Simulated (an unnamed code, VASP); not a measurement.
# GaP (GaP(110)): VASP beside the unnamed code, part 2 of 3

Wanted: the spread between two codes on one cell, functional and k mesh.  The structure shown is the end of the VASP relaxation below.

VASP 6.6.1 and the unnamed code.

So far: Set-up; VASP: relaxation, PBE.

### 3. The unnamed code: single point, PBE

Level of this step: the unnamed code beside VASP: Kohn-Sham DFT, plane waves, PBE (unnamed code).

The unnamed code runs on its default PAW (the set named soft_2) files.

The same cell, functional, mesh and smearing now go to the unnamed code, which takes its cutoff from its data sets.

Input file input.yaml:

```yaml
crystal:
  lattice:
    - [4.06958602, 0.0, 0.0]
    - [0.0, 5.75526374, 0.0]
    - [0.0, 0.0, 31.3868102]
  atoms:
    - { symbol: Ga, position: [0.0, 0.06119011, 0.2699609] }
    - { symbol: Ga, position: [0.5, 0.49116912, 0.31387179] }
    - { symbol: Ga, position: [0.0, 0.9945871, 0.37785271] }
    - { symbol: Ga, position: [0.5, 0.49325981, 0.43833686] }
    - { symbol: Ga, position: [0.0, 0.99456897, 0.5] }
    - { symbol: Ga, position: [0.5, 0.49325981, 0.56166314] }
    - { symbol: Ga, position: [0.0, 0.9945871, 0.62214729] }
    - { symbol: Ga, position: [0.5, 0.49116912, 0.68612821] }
    - { symbol: Ga, position: [0.0, 0.06119011, 0.7300391] }
    - { symbol: P, position: [0.0, 0.73293157, 0.31609392] }
    - { symbol: P, position: [0.5, 0.25642199, 0.2502696] }
    - { symbol: P, position: [0.0, 0.73805082, 0.43874497] }
    - { symbol: P, position: [0.5, 0.24043937, 0.37683401] }
    - { symbol: P, position: [0.0, 0.73805082, 0.56125503] }
    - { symbol: P, position: [0.5, 0.23933126, 0.5] }
    - { symbol: P, position: [0.0, 0.73293157, 0.68390608] }
    - { symbol: P, position: [0.5, 0.24043937, 0.62316599] }
    - { symbol: P, position: [0.5, 0.25642199, 0.7497304] }
hamiltonian:
  xc: pbe
  pseudopotentials: { kind: paw }
kpoints:
  mp_grid: { grid: [6, 4, 1] }
scf:
  occupations: { method: gaussian, width: 0.03 }
  n_extra_bands: 8
efield:
  axis: 3
  dipole_correction: true
  ramp_width: 0.04
output:
  forces: true
  eigenvalues: true
  write_density: true
  write_potential: true
  elf: true
  volumetric_format: npy
```

Command:

```
> dft run input.yaml --threads 8 --pin off --max-ram 18432MiB --backend cpu --events-out ev --progress --plain --runs-dir out
```

Numbers of over 12 decimals in the logs are rounded to 6 here.

The log of the run:

```text
scf.n_extra_bands = 8 over 81 filled bands (N_el = 162.0): the run solves 89 bands
Engine: dft, aarch64-unknown-linux-gnu
Pseudopotentials: kind: paw
Pseudopotential: Ga, paw, valence charge 13, recommended cutoff 420 eV (normal), Ga.paw
Pseudopotential: P, paw, valence charge 5, recommended cutoff 420 eV (normal), P.paw
Functional definition: PBE
  parameter kappa = 0.804
  parameter beta = 0.066725
  exchange = pbe_x(kappa = kappa, mu = beta*pi^2/3)
  correlation = pbe_c(beta = beta)
Crystal: 18 atoms, lattice volume = 735.127 Å³
Basis set: ecut = 420 eV, 14403 PW (Γ), exchange–correlation on 60×80×432 points (8 copies of the dense FFT grid, shifted against one another)
Bands: 89, of which v1, the nominal top of the filled ones, is band 81 counted from 1 (80 counted from 0)
Symmetry: 2 space group operations
k-points: 12 of 24 (time reversal used)
Non-local potential: Ga, projectors of the file, l = 0: 2, l = 1: 2, l = 2: 3, l = 3: 1
Non-local potential: P, projectors of the file, l = 0: 2, l = 1: 2, l = 2: 2
PAW form: soft (Blöchl's): semilocal exchange-correlation on the pseudo side does not see the compensation charge
PAW one-centre angular grid: Ga, 590 points (default); XC on 64 Gauss nodes
PAW one-centre angular grid: P, 110 points (default); XC on 64 Gauss nodes
Initial density: superposition of atomic densities (neutral atoms: chi_scale 0, normalization atom), corrected by the library's trained network
Initial wavefunctions: pseudopotential atomic-orbital guess
Functional: x = pbe(κ = 0.804, μ = 0.219515), c = pbe(β = 0.066725)
SCF iter   1: F=—  HF=-40853.219618 eV  |F-HF|=—  |Δ(HF+E_count)|=         —  Δρ=1.62e-3  dr2=1.17e-1  ethr=1.77e-3  p=0.000 e·Å  D=6.97e-14 V/Å  ΔV_dip=-0.00 eV  dr2_dipole=2.69e-8  V_vac-E_F(+/−)=4.81/4.81 eV  ⟨swp⟩=8.6  Hψ=4907  notcnv=0
efield: sawtooth ramp at fractional position 0.9800 (placed from the atoms, in the widest stretch of the axis that holds none; the zero of the levels goes with the place), width 0.0400; the density the first Hamiltonian is built on has a dipole p = 0.000 e·Å; the dipole correction subtracts the counter field D = 6.97e-14 V/Å, which shifts the + side's vacuum level by -0.00 eV against the − side's; the planar-averaged density in the ramp window peaks in size at 4.7e-6 e/Å³
preconditioner: auto → Resta (q_TF=auto, 2.120 Å⁻¹)  ε∞=3.0  [insulator: Δε(μ)=1.193 eV  Ē_g=12.422 eV  σ=0.030 eV  W_gap=1.00  n_scr=124 (ndim 8)  ℏωp=17.4 eV  f_vac=0.431  D(μ)=0.00/eV (n_scr^D=0)  ε∞_Penn≈3.0  vacuum switching on, ρ_ref=1.1e-2 e/Å³]
SCF iter   2: F=—  HF=-40853.203409 eV  |F-HF|=—  |Δ(HF+E_count)|=   1.62e-2  Δρ=1.10e-3  dr2=5.97e-2  ethr=7.22e-5  p=-0.000 e·Å  D=-1.71e-5 V/Å  ΔV_dip=0.00 eV  dr2_dipole=1.20e-7  V_vac-E_F(+/−)=5.02/5.02 eV  ⟨swp⟩=4.1  Hψ=2520  notcnv=0  defer=30
SCF iter   3: F=—  HF=-40853.197342 eV  |F-HF|=—  |Δ(HF+E_count)|=   6.07e-3  Δρ=5.88e-4  dr2=3.08e-3  ethr=3.68e-5  p=0.000 e·Å  D=4.67e-6 V/Å  ΔV_dip=-0.00 eV  dr2_dipole=3.83e-9  V_vac-E_F(+/−)=4.91/4.91 eV  ⟨swp⟩=2.6  Hψ=1317  notcnv=0  defer=30
SCF iter   4: F=—  HF=-40853.198730 eV  |F-HF|=—  |Δ(HF+E_count)|=   1.39e-3  Δρ=3.05e-4  dr2=1.10e-3  ethr=1.90e-6  p=-0.000 e·Å  D=-2.75e-5 V/Å  ΔV_dip=0.00 eV  dr2_dipole=1.78e-7  V_vac-E_F(+/−)=4.89/4.89 eV  ⟨swp⟩=2.0  Hψ=2026  notcnv=0  defer=30
SCF iter   5: F=—  HF=-40853.198380 eV  |F-HF|=—  |Δ(HF+E_count)|=   3.50e-4  Δρ=1.07e-4  dr2=1.16e-4  ethr=6.80e-7  p=0.000 e·Å  D=1.24e-5 V/Å  ΔV_dip=-0.00 eV  dr2_dipole=4.42e-8  V_vac-E_F(+/−)=4.89/4.89 eV  ⟨swp⟩=2.0  Hψ=1970  notcnv=0  defer=30
SCF iter   6: F=—  HF=-40853.198421 eV  |F-HF|=—  |Δ(HF+E_count)|=   4.09e-5  Δρ=3.36e-5  dr2=2.08e-5  ethr=7.19e-8  p=-0.000 e·Å  D=-5.20e-5 V/Å  ΔV_dip=0.00 eV  dr2_dipole=7.02e-7  V_vac-E_F(+/−)=4.89/4.89 eV  ⟨swp⟩=2.4  Hψ=2033  notcnv=0  defer=30
SCF iter   7: F=—  HF=-40853.198573 eV  |F-HF|=—  |Δ(HF+E_count)|=   1.52e-4  Δρ=1.28e-5  dr2=4.96e-6  ethr=1.28e-8  p=0.000 e·Å  D=9.91e-5 V/Å  ΔV_dip=-0.00 eV  dr2_dipole=2.62e-6  V_vac-E_F(+/−)=4.89/4.89 eV  ⟨swp⟩=2.2  Hψ=2042  notcnv=0  defer=30
SCF iter   8: F=—  HF=-40853.198573 eV  |F-HF|=—  |Δ(HF+E_count)|=   1.52e-7  Δρ=6.35e-6  dr2=1.68e-6  ethr=3.06e-9  p=-0.000 e·Å  D=-7.40e-5 V/Å  ΔV_dip=0.00 eV  dr2_dipole=1.48e-6  V_vac-E_F(+/−)=4.89/4.89 eV  ⟨swp⟩=2.2  Hψ=2024  notcnv=0  defer=30
SCF iter   9: F=—  HF=-40853.198573 eV  |F-HF|=—  |Δ(HF+E_count)|=   3.60e-8  Δρ=4.41e-6  dr2=1.24e-7  ethr=1.04e-9  p=-0.000 e·Å  D=-1.54e-6 V/Å  ΔV_dip=0.00 eV  dr2_dipole=2.52e-11  V_vac-E_F(+/−)=4.89/4.89 eV  ⟨swp⟩=2.3  Hψ=1262  notcnv=0  defer=30
SCF iter  10: F=-40853.198573 eV  HF=-40853.198573 eV  |F-HF|=1.06e-8  |Δ(HF+E_count)|=   4.65e-8  Δρ=1.63e-6  dr2=2.10e-8  ethr=6.17e-11  p=-0.000 e·Å  D=-2.87e-6 V/Å  ΔV_dip=0.00 eV  dr2_dipole=2.12e-9  V_vac-E_F(+/−)=4.89/4.89 eV  ⟨swp⟩=17.0  Hψ=9660  notcnv=0
SCF 1 converged in 10 iterations: F = -40853.198573 eV  dr2 = 2.10e-8
  greatest PAW one-centre occupation: 0.995 electrons in one spin orbital (limit 2), on the Ga atom at site 0 (counted from 0), in its partial waves of l = 2
WARN: The output density's exchange-correlation potential varies sharply where the density is thin. Do not read a vacuum level from v_tot or v_xc, or from such a field of the output density. On a cell that repeats whose density bears no net charge and no dipole along the vacuum's axis use v_es (v_loc + v_h of the components); under efield.dipole_correction with no amplitude use v_es + v_field, which holds any externa [...]
SCF converged after 10 iterations
Free energy (F): -40853.198573 eV
Harris-Foulkes:  -40853.198573 eV  (|F-HF|=1.06e-8)
Internal energy: -40853.198573 eV  (E = F + TS)
E sigma→0 (E₀):  -40853.198573 eV
Fermi energy:    1.304371 eV
Dipole field:    D = 0.000029 V/Å  (p = 0.000120 e·Å, saw-weighted, corrected)
Work function:   Φ+ = 4.8863 eV   Φ− = 4.8873 eV
Levels:          The Fermi level and band energies are counted from a zero that moves with the ramp; work functions are not
--- Per-component energies (eV) ---
  E_band       = -1504.896012
  E_kinetic    = 1645.120464
  E_local      = -132672.456788  (includes V_loc(G=0)·N_el)
  E_nonlocal   = 4127.220955
  E_hartree    = 65109.855657
  E_xc         = -1160.707707
  E_vxc        = -1049.139948  (∫ρ·V_xc dr)
  E_paw        = -23026.946794  (= ΣΔE_a)
  E_vpaw       = -3775.342820  (= ΣTr[D̂ρ^β])
  E_aug_tail   = -0.001026  (compensation charges beyond the density's cutoff)
  E_efield     = 0.000000  (sawtooth field / dipole correction)
  E_vefield    = 0.000000  (∫n·V_field dr)
  E_ewald      = 45124.716666
  E_smearing   = -0.000000  (= −TS)
  E_closure    = -0.000000  (closes the sum)
  Σ components = -40853.198573   (vs F -40853.198573, Δ=0.00e0)
--- Forces (eV/Å), atoms counted from 1 ---
  atom   1  Ga     0.00000000    -0.00532114    -0.00007332
  atom   2  Ga     0.00000000     0.00113127     0.01486162
  atom   3  Ga     0.00000000    -0.02375113     0.00838051
  atom   4  Ga     0.00000000    -0.02882321     0.00834962
  atom   5  Ga     0.00000000    -0.00169356     0.00001425
  atom   6  Ga     0.00000000    -0.02882045    -0.00832295
  atom   7  Ga    -0.00000000    -0.02374743    -0.00835943
  atom   8  Ga    -0.00000000     0.00113707    -0.01484569
  atom   9  Ga     0.00000000    -0.00531021     0.00007810
  atom  10  P     -0.00000000     0.05028885    -0.01131100
  atom  11  P      0.00000000    -0.04360548     0.11640435
  atom  12  P      0.00000000     0.01985925     0.01479937
  atom  13  P      0.00000000     0.02241589     0.01758155
  atom  14  P      0.00000000     0.01985896    -0.01482999
  atom  15  P      0.00000000     0.01729958    -0.00001682
  atom  16  P     -0.00000000     0.05028507     0.01129031
  atom  17  P     -0.00000000     0.02241427    -0.01760952
  atom  18  P     -0.00000000    -0.04360217    -0.11641010
  max |Σ_I F_I| component: 1.91e-5 eV/Å
--- Band table (eV; the first three rows and the last of 12) ---
  k-point 0: bands = [... 77 lower, 0.5537, 0.5799, 0.6336, 0.7144, 1.8944, 2.3190, 2.3251, 2.5532, ... 4 higher]
  k-point 1: bands = [... 77 lower, 0.0968, 0.1149, 0.4042, 0.5082, 2.2966, 2.4084, 2.4652, 2.4849, ... 4 higher]
  k-point 2: bands = [... 77 lower, -0.2380, -0.2194, 0.1269, 0.1292, 2.0101, 2.0540, 2.2750, 2.5010, ... 4 higher]
  k-point 11: bands = [... 77 lower, -0.3248, -0.2197, 0.1905, 0.4367, 2.2193, 2.7013, 2.7900, 3.4756, ... 4 higher]
```

Run time: 34 s. Hardware: 8 threads of Arm Neoverse N1, shared host; peak memory 2.7 GiB; 4.3 min of CPU time.

The column dr2 measures how far the density is from self-consistency, as an energy; F and HF (Harris–Foulkes) agree once it is small.

### 4. Side by side

Known differences besides the PAW data sets themselves: the data sets hold 162 valence electrons in the unnamed code (default PAW (the set named soft_2) files) and 72 in VASP; the cutoff is 420 eV in the unnamed code and 320 eV in VASP (PREC = Normal, projectors in real space); VASP leaves aspherical gradient terms in its spheres out (LASPH is not set), the unnamed code keeps them. Total energies have different zeros and are not compared.

Compared:

| quantity | unnamed code | VASP | difference |
| --- | --- | --- | --- |
| gap on the k mesh (eV) | 1.180 | 1.216 | -0.036 |

At this near-relaxed geometry the largest component of a force difference is 105 meV/Å.

### 5. What moves the difference

The difference is large enough to ask for its cause, so further runs change the set-up of one program at a time, as the table lists.

| run | r.m.s. force difference (meV/Å) |
| --- | --- |
| as above | 26 |
| norm-conserving potentials (cutoff 1088 eV) | 25 |

The further unnamed-code run took 1.9 min on 8 threads of Arm Neoverse N1, shared host.

### 6. The unnamed code: band structure, PBE

Levels along a path test the potential and the projectors away from the mesh points.

Input file input.yaml:

```yaml
crystal:
  lattice:
    - [4.0695860214, 0.0, 0.0]
    - [0.0, 5.7552637447, 0.0]
    - [0.0, 0.0, 31.3868102032]
  atoms:
    - { symbol: Ga, position: [0.0, 0.0611901089, 0.2699608967] }
    - { symbol: Ga, position: [0.5, 0.4911691152, 0.3138717949] }
    - { symbol: Ga, position: [0.0, 0.9945870968, 0.3778527131] }
    - { symbol: Ga, position: [0.5, 0.4932598081, 0.438336857] }
    - { symbol: Ga, position: [0.0, 0.9945689728, 0.5] }
    - { symbol: Ga, position: [0.5, 0.4932598081, 0.561663143] }
    - { symbol: Ga, position: [0.0, 0.9945870968, 0.6221472869] }
    - { symbol: Ga, position: [0.5, 0.4911691152, 0.6861282051] }
    - { symbol: Ga, position: [0.0, 0.0611901089, 0.7300391033] }
    - { symbol: P, position: [0.0, 0.7329315669, 0.3160939173] }
    - { symbol: P, position: [0.5, 0.2564219921, 0.2502696042] }
    - { symbol: P, position: [0.0, 0.7380508249, 0.4387449689] }
    - { symbol: P, position: [0.5, 0.240439369, 0.3768340103] }
    - { symbol: P, position: [0.0, 0.7380508249, 0.5612550311] }
    - { symbol: P, position: [0.5, 0.2393312636, 0.5] }
    - { symbol: P, position: [0.0, 0.7329315669, 0.6839060827] }
    - { symbol: P, position: [0.5, 0.240439369, 0.6231659897] }
    - { symbol: P, position: [0.5, 0.2564219921, 0.7497303958] }
hamiltonian:
  xc: pbe
  pseudopotentials: { kind: paw }
kpoints:
  mp_grid: { grid: [6, 4, 1] }
  band_path:
    path:
      - [0.0, 0.0, 0.0]
      - [0.07692, 0.0, 0.0]
      - [0.15385, 0.0, 0.0]
      - [0.26923, 0.0, 0.0]
      - [0.34615, 0.0, 0.0]
      - [0.42308, 0.0, 0.0]
      - [0.5, 0.0, 0.0]
      - [0.5, 0.07692, 0.0]
      - [0.5, 0.19231, 0.0]
      - [0.5, 0.26923, 0.0]
      - [0.5, 0.34615, 0.0]
      - [0.5, 0.46154, 0.0]
      - [0.5, 0.5, 0.0]
      - [0.42308, 0.5, 0.0]
      - [0.30769, 0.5, 0.0]
      - [0.23077, 0.5, 0.0]
      - [0.11538, 0.5, 0.0]
      - [0.03846, 0.5, 0.0]
      - [0.0, 0.5, 0.0]
      - [0.0, 0.38462, 0.0]
      - [0.0, 0.30769, 0.0]
      - [0.0, 0.23077, 0.0]
      - [0.0, 0.11538, 0.0]
      - [0.0, 0.07692, 0.0]
      - [0.0, 0.03846, 0.0]
      - [0.03846, 0.03846, 0.0]
      - [0.11538, 0.11538, 0.0]
      - [0.19231, 0.19231, 0.0]
      - [0.30769, 0.30769, 0.0]
      - [0.38462, 0.38462, 0.0]
      - [0.5, 0.5, 0.0]
    npoints: 1
scf:
  occupations: { method: gaussian, width: 0.03 }
  n_extra_bands: 15
efield:
  axis: 3
  dipole_correction: true
  ramp_width: 0.04
output:
  forces: true
  eigenvalues: true
```

The log of the run:

```text
[...]
Crystal: 18 atoms, lattice volume = 735.127 Å³
Basis set: ecut = 420 eV, 14403 PW (Γ), exchange–correlation on 60×80×432 points (8 copies of the dense FFT grid, shifted against one another)
Bands: 96, of which v1, the nominal top of the filled ones, is band 81 counted from 1 (80 counted from 0)
Symmetry: 2 space group operations
[...]
k-point 0: bands = [... 77 lower, 0.5537, 0.5799, 0.6336, 0.7144, 1.8944, 2.3190, 2.3251, 2.5532, ... 11 higher]
  k-point 1: bands = [... 77 lower, 0.0968, 0.1149, 0.4042, 0.5082, 2.2966, 2.4084, 2.4652, 2.4849, ... 11 higher]
  k-point 2: bands = [... 77 lower, -0.2380, -0.2194, 0.1269, 0.1292, 2.0101, 2.0540, 2.2750, 2.5010, ... 11 higher]
  k-point 11: bands = [... 77 lower, -0.3248, -0.2197, 0.1905, 0.4367, 2.2193, 2.7013, 2.7900, 3.4756, ... 11 higher]
[key lines of the parts left out:]
SCF converged after 10 iterations
Free energy (F): -40853.198573 eV
Fermi energy:    1.304372 eV
Dipole field:    D = -0.000012 V/Å  (p = -0.000049 e·Å, saw-weighted, corrected)
Work function:   Φ+ = 4.8870 eV   Φ− = 4.8866 eV
```

Run time: 68 s. Hardware: 8 threads; peak memory 3.8 GiB; 8.9 min of CPU time.

[end of part 2 of 3]

[Lines on the potential files, build, host, timing and source positions are cut from VASP's logs without a mark.]

[Logs are printed without paths, hosts, clocks, repeated set-up lines and the standing remarks that a program may print on its own settings, such as how far it seeks lower states.]

[Hosts, paths, dates, database ids (printed as entryN), source tags and the programs' standing remarks are cut or masked in the printed files.]
